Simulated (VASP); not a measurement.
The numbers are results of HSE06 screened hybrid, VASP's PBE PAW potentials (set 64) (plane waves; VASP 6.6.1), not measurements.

The input files of a VASP run:

### INCAR
```
SYSTEM = Ge63
PREC = Normal; ENCUT = 400; LREAL = Auto
LASPH = T; ISYM = 0
EDIFF = 1E-5; NELM = 50; NELMIN = 4
ALGO = Normal; LMAXMIX = 4
ISMEAR = 0; SIGMA = 0.05
GGA = PE; LHFCALC = T; AEXX = 0.25
HFSCREEN = 0.2; PRECFOCK = Fast
ISPIN = 2; MAGMOM = 63*0.0317; NUPDOWN = 2
ISIF = 0
LWAVE = F; LCHARG = F; LORBIT = 10
```

File KPOINTS:
```
K-points
0
Gamma
1 1 1
```

POSCAR:
```
Ge63
23.1347910
  0.5000000010   0.0000000000   0.0000000000
  0.0000000000   0.5000000010   0.0000000000
  0.0000000000   0.0000000000   0.5000000010
Ge
63
Cart
  0.2500392546   0.0002332634   0.0001371064
  0.3133091837   0.0627719543   0.0631211119
  0.3749480636   0.1250093874   0.0002385091
  0.4371787811   0.1867340115   0.0630725325
  0.3750087261   0.4998606372   0.1253137192
  0.4371571474   0.0629403359   0.1868562671
  0.0000128732   0.0000178167   0.0000785224
  0.0623728276   0.0624630003   0.0623624476
  0.1252454756   0.1250764884   0.0002495364
  0.1877327194   0.1876060798   0.0627963966
  0.2500144237   0.2499652046   0.4999808380
  0.3124210815   0.3123855771   0.0626064787
  0.3749677620   0.3749875840   0.0000231424
  0.4376304500   0.4376665734   0.0623825246
  0.1251307138   0.0004420234   0.1252244548
  0.1877743679   0.0628322918   0.1878609009
  0.2500260896   0.1260816829   0.1261935512
  0.3085026201   0.1913560127   0.1912975895
  0.3738884373   0.2500446040   0.1261112178
  0.4373671956   0.3123528690   0.1876197338
  0.2500241142   0.0000038698   0.2500773843
  0.3123395458   0.0628202713   0.3122890929
  0.3739137496   0.1262411199   0.2499231633
  0.4374492318   0.1875493168   0.3124305245
  0.3748913839   0.0003131286   0.3749012228
  0.4376725135   0.0623761076   0.4377567182
  0.4999877269   0.2499139188   0.0000976665
  0.0627206369   0.3132658571   0.0629181434
  0.1249649865   0.3751428995   0.0001543208
  0.1867502012   0.4374546723   0.0629576702
  0.0001533110   0.1250595344   0.1252208132
  0.0627464806   0.1876274607   0.1876760059
  0.1260240173   0.2499642087   0.1260218057
  0.1910672456   0.3088778066   0.1910490111
  0.2499998280   0.3739930326   0.1259643095
  0.3123058241   0.4373015663   0.1877076546
  0.4999746720   0.0001185224   0.2499798430
  0.0629081253   0.0628054119   0.3132132592
  0.1260850666   0.1261196037   0.2500833957
  0.1912754182   0.1913291521   0.3086862777
  0.3089918340   0.3089850153   0.3089445267
  0.3740219907   0.3739916118   0.2500004624
  0.4371630403   0.4373754591   0.3133032572
  0.1251036472   0.4999856218   0.3749940330
  0.1867929970   0.0629356731   0.4372205912
  0.2499948278   0.1261617034   0.3739552415
  0.3124327458   0.1875219060   0.4374677833
  0.3740412688   0.2499020088   0.3740507380
  0.4372388499   0.3132441249   0.4371994732
  0.4999078954   0.3750704230   0.1251672781
  0.0628115983   0.4373830856   0.1867516013
  0.4999941878   0.2499756862   0.2500255548
  0.0625963920   0.3124109327   0.3123797179
  0.1260287297   0.3740255518   0.2499938948
  0.1876797046   0.4373607629   0.3124026728
  0.0000948371   0.1250308363   0.3750191781
  0.0629858504   0.1866969827   0.4373332101
  0.1260334840   0.2500512439   0.3740135779
  0.1875242590   0.3124134531   0.4375328784
  0.2499624261   0.3739994116   0.3741325348
  0.3132662166   0.4373672553   0.4372278877
  0.0000207054   0.3750427616   0.3749483876
  0.0623052693   0.4377241580   0.4376701827
```

POTCAR, in this order: Ge (PBE.64 set). Program: vasp_gam. Read from the step before: WAVECAR.

What VASP printed:

File OSZICAR:
```
       N       E                     dE             d eps       ncg     rms          rms(c)
DAV:   1    -0.326003196298E+03   -0.32600E+03   -0.20501E+01   636   0.115E+01    0.679E+00
DAV:   2    -0.326193828058E+03   -0.19063E+00   -0.51456E-01   666   0.106E+00    0.445E+00
DAV:   3    -0.326164336068E+03    0.29492E-01   -0.57996E-02   705   0.363E-01    0.261E+00
DAV:   4    -0.326158355422E+03    0.59806E-02   -0.19451E-02   697   0.213E-01    0.152E+00
DAV:   5    -0.326170706674E+03   -0.12351E-01   -0.13853E-02   705   0.197E-01    0.922E-01
DAV:   6    -0.326181022563E+03   -0.10316E-01   -0.19291E-02   713   0.220E-01    0.539E-01
DAV:   7    -0.326183043164E+03   -0.20206E-02   -0.10063E-02   706   0.145E-01    0.306E-01
DAV:   8    -0.326184237354E+03   -0.11942E-02   -0.29486E-03   714   0.730E-02    0.186E-01
DAV:   9    -0.326184912372E+03   -0.67502E-03   -0.10731E-03   706   0.451E-02    0.117E-01
DAV:  10    -0.326185420165E+03   -0.50779E-03   -0.65437E-04   706   0.346E-02    0.779E-02
DAV:  11    -0.326185778904E+03   -0.35874E-03   -0.40107E-04   706   0.265E-02    0.557E-02
DAV:  12    -0.326186020868E+03   -0.24196E-03   -0.27671E-04   706   0.218E-02    0.422E-02
DAV:  13    -0.326186187305E+03   -0.16644E-03   -0.18871E-04   706   0.178E-02    0.334E-02
DAV:  14    -0.326186300277E+03   -0.11297E-03   -0.11915E-04   674   0.141E-02    0.273E-02
DAV:  15    -0.326186376090E+03   -0.75813E-04   -0.77778E-05   641   0.115E-02    0.226E-02
DAV:  16    -0.326186427132E+03   -0.51042E-04   -0.54350E-05   594   0.964E-03    0.188E-02
DAV:  17    -0.326186461672E+03   -0.34541E-04   -0.39046E-05   514   0.801E-03    0.157E-02
DAV:  18    -0.326186485252E+03   -0.23580E-04   -0.29856E-05   442   0.680E-03    0.132E-02
DAV:  19    -0.326186501650E+03   -0.16397E-04   -0.24297E-05   418   0.587E-03    0.112E-02
DAV:  20    -0.326186513305E+03   -0.11655E-04   -0.19385E-05   386   0.497E-03    0.953E-03
DAV:  21    -0.326186521813E+03   -0.85082E-05   -0.17436E-05   386   0.433E-03
   1 F= -.32618652E+03 E0= -.32618645E+03  d E =-.142669E-03  mag=     2.0000
```

**OUTCAR**
```
------------------------ aborting loop because EDIFF is reached ----------------------------------------
  volume of cell :     1547.77
      direct lattice vectors                 reciprocal lattice vectors
    11.567395522  0.000000000  0.000000000     0.086449884  0.000000000  0.000000000
     0.000000000 11.567395522  0.000000000     0.000000000  0.086449884  0.000000000
     0.000000000  0.000000000 11.567395522     0.000000000  0.000000000  0.086449884
 POSITION                                       TOTAL-FORCE (eV/Angst)
 -----------------------------------------------------------------------------------
      5.78461      0.00540      0.00317        -0.025039     -0.111367      0.006039
      7.24834      1.45222      1.46029         0.045752      0.052957      0.004852
      8.67435      2.89207      0.00552         0.019063     -0.074933     -0.031755
     10.11404      4.32005      1.45917         0.010217      0.097611     -0.020097
      8.67575     11.56417      2.89911        -0.007279     -0.089805     -0.004638
     10.11354      1.45611      4.32288        -0.005782      0.039463     -0.047791
      0.00030      0.00041      0.00182        -0.006424     -0.040633      0.000411
      1.44298      1.44507      1.44274         0.008137      0.107154     -0.004907
      2.89753      2.89362      0.00577        -0.041321     -0.086260      0.018906
      4.34316      4.34023      1.45278         0.021550      0.049853     -0.004251
      5.78403      5.78289     11.56695        -0.000021     -0.006743      0.016759
      7.22780      7.22698      1.44839         0.003259      0.062263     -0.021718
      8.67480      8.67526      0.00054        -0.039190     -0.069983      0.022286
     10.12449     10.12532      1.44321        -0.006744      0.084551      0.011442
      2.89487      0.01023      2.89704         0.008939     -0.028211      0.021779
      4.34412      1.45361      4.34612         0.010455      0.065993      0.007831
      5.78430      2.91687      2.91946        -0.108354     -0.081337     -0.023456
      7.13714      4.42698      4.42563         0.215069     -0.036608     -0.183703
      8.64983      5.78473      2.91756         0.016526     -0.002151     -0.020599
     10.11840      7.22622      4.34054         0.015490      0.066286     -0.000215
      5.78426      0.00009      5.78549         0.002782     -0.028473     -0.000576
      7.22591      1.45333      7.22474        -0.011554      0.078849     -0.017708
      8.65042      2.92056      5.78192         0.010602     -0.075803      0.123696
     10.12030      4.33891      7.22801        -0.013403      0.046142     -0.017896
      8.67303      0.00724      8.67326        -0.022782     -0.015767     -0.001412
     10.12546      1.44306     10.12741         0.013030      0.127275     -0.007721
     11.56711      5.78171      0.00226        -0.007729     -0.234418      0.004830
      1.45103      7.24734      1.45560         0.027003      0.172089      0.009132
      2.89104      8.67885      0.00357         0.030563     -0.078002     -0.018909
      4.32043     10.12042      1.45651        -0.064474      0.055139     -0.007495
      0.00355      2.89323      2.89696         0.016417     -0.075346     -0.022474
      1.45163      4.34072      4.34185         0.007136      0.044371      0.017321
      2.91554      5.78287      2.91549         0.026915     -0.200650      0.039581
      4.42030      7.14582      4.41988        -0.239952      0.340053     -0.266691
      5.78369      8.65225      2.91416         0.128969     -0.125319      0.053651
      7.22513     10.11688      4.34258         0.014523      0.056468     -0.009284
     11.56681      0.00274      5.78323        -0.006445     -0.106447      0.038083
      1.45537      1.45299      7.24612         0.008617      0.048366      0.026942
      2.91695      2.91775      5.78563        -0.038908     -0.085650     -0.082933
      4.42512      4.42636      7.14139        -0.159448     -0.028809      0.179159
      7.14846      7.14830      7.14737         0.262582      0.321098      0.269977
      8.65292      8.65222      5.78371        -0.049631     -0.122124     -0.125641
     10.11368     10.11859      7.24821         0.003860      0.050490      0.054824
      2.89425     11.56706      8.67541        -0.017293     -0.095795      0.012802
      4.32142      1.45600     10.11501        -0.007736      0.037620     -0.021966
      5.78358      2.91872      8.65138         0.091202     -0.090111      0.040170
      7.22807      4.33828     10.12073        -0.008339      0.048247     -0.021876
      8.65337      5.78143      8.65359        -0.047144     -0.199872     -0.035100
     10.11543      7.24684     10.11452        -0.013681      0.162827     -0.021471
     11.56526      8.67718      2.89572        -0.022703     -0.080851      0.036540
      1.45313     10.11877      4.32046         0.018594      0.052379     -0.082500
     11.56726      5.78314      5.78429         0.003494     -0.008409     -0.002208
      1.44815      7.22756      7.22684         0.005981      0.058540      0.000321
      2.91565      8.65300      5.78356         0.038690     -0.121249      0.151049
      4.34193     10.11825      7.22737        -0.011395      0.054340      0.008540
      0.00219      2.89256      8.67599        -0.040063     -0.090527      0.035546
      1.45716      4.31920     10.11761        -0.010375      0.107554     -0.013268
      2.91576      5.78488      8.65273        -0.041484     -0.001398      0.041718
      4.33833      7.22762     10.12223         0.003675      0.064533     -0.007549
      5.78283      8.65240      8.65548        -0.144815     -0.128151     -0.046898
      7.24735     10.11840     10.11518         0.081300      0.055656     -0.011148
      0.00048      8.67654      8.67435         0.017399     -0.074481     -0.027996
      1.44142     10.12666     10.12541         0.031719      0.087516     -0.020341
 -----------------------------------------------------------------------------------
    total drift:                               -0.006793      0.019564      0.038409
  FREE ENERGIE OF THE ION-ELECTRON SYSTEM (eV)
  ---------------------------------------------------
  free  energy   TOTEN  =      -326.1865218128 eV

  energy  without entropy=     -326.1863791436  energy(sigma->0) =     -326.18645048

  exchange ACFDT corr.  =         0.00000000  see jH, gK, PRB 81, 115126

 total charge

# of ion       s       p       d       tot
------------------------------------------
    1        1.136   1.220   0.054   2.411
    2        1.131   1.234   0.057   2.421
    3        1.130   1.251   0.058   2.439
    4        1.132   1.231   0.057   2.420
    5        1.128   1.250   0.058   2.437
    6        1.132   1.234   0.057   2.422
    7        1.139   1.252   0.058   2.449
    8        1.134   1.243   0.058   2.434
    9        1.130   1.252   0.058   2.440
   10        1.133   1.254   0.057   2.444
   11        1.139   1.248   0.058   2.445
   12        1.130   1.252   0.058   2.439
   13        1.130   1.251   0.058   2.439
   14        1.137   1.243   0.057   2.437
   15        1.126   1.255   0.057   2.439
   16        1.130   1.254   0.058   2.442
   17        1.137   1.230   0.056   2.423
   18        1.212   1.069   0.042   2.323
   19        1.130   1.240   0.055   2.424
   20        1.130   1.252   0.058   2.440
   21        1.138   1.250   0.058   2.446
   22        1.130   1.252   0.058   2.440
   23        1.138   1.227   0.055   2.420
   24        1.133   1.253   0.057   2.443
   25        1.126   1.255   0.057   2.439
...
```
(Selected blocks of OUTCAR.)

The supercell is sampled at Γ alone, which is coarse: total energies, pressure and levels can be off, energies of defects by several tenths of an eV.

The cell is a supercell with a defect, built from Ge (diamond): vac_Ge, a neutral vacancy. NUPDOWN holds its total moment at 2 μB (a triplet), which needn't be the ground state, and most of the spin is spread over the cell instead of sitting on the vacancy's neighbours. The cell's shape comes from a PBE relaxation.
